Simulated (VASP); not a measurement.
A run of VASP 6.6.1 is set up as follows.

INCAR

```
SYSTEM = HfGe
PREC = Accurate
ENCUT = 500
EDIFF = 1E-7
ISMEAR = -1
SIGMA = 0.05
LREAL = .False.
LASPH = .True.
NELM = 80
ALGO = Fast
ISIF = 2
LWAVE = .False.
LCHARG = .False.
MAGMOM = 0.289 0.289 0.289 0 0 0
LORBIT = 11
LSORBIT = .True.
GGA_COMPAT = .False.
LORBMOM = .True.
LMAXMIX = 4
LDAU = .True.
LDAUTYPE = 1
LDAUL = 2 -1
LDAUU = 5.3 0
LDAUJ = 0.5 0
LDAUPRINT = 1
GGA = RE
NBANDS = 20
```

File KPOINTS:

```
Automatic mesh
0
Gamma
  6 6 5
  0 0 0
```

The input POSCAR:

```
HfGe
3.2197
    0.999989440010      0.000000000000      0.000000000000
    0.000000000000      0.999989440010      0.000000000000
    0.000000000000      0.000000000000      1.276028108209
Hf Ge
1 1
Direct
    0.5000000000      0.5000000000      0.0000000000
    0.0000000000      0.0000000000      0.0000000000
```

Potentials or basis: VASP PAW PBE potentials, release 64 (Hf, Ge).

Command:

```console
$ cat potpaw_PBE.64/Hf/POTCAR potpaw_PBE.64/Ge/POTCAR > POTCAR
$ mpirun -np 1 vasp_ncl > vasp.out
```

Predict the net moment.

0.00 μB per cell.

Estimate the pressure.

72.8 GPa.

Stress tensor (GPa, compression positive):
```
108.61   0.00   0.00
  0.00 108.61   0.00
  0.00   0.00   1.31
```

Caveat: the pressure on the cell as given is tens of GPa; the PAW data sets were made with another functional, which shifts forces and pressure a little; the U is typed as a test and isn't derived for this compound. The state reached can hang on the start; a lower one may exist.

The revPBE+U single point with spin-orbit coupling behind this (2 atoms in its input) needed 3 min on one MPI rank of Intel Xeon Platinum 8559C (Emerald Rapids). The host was shared with other jobs.
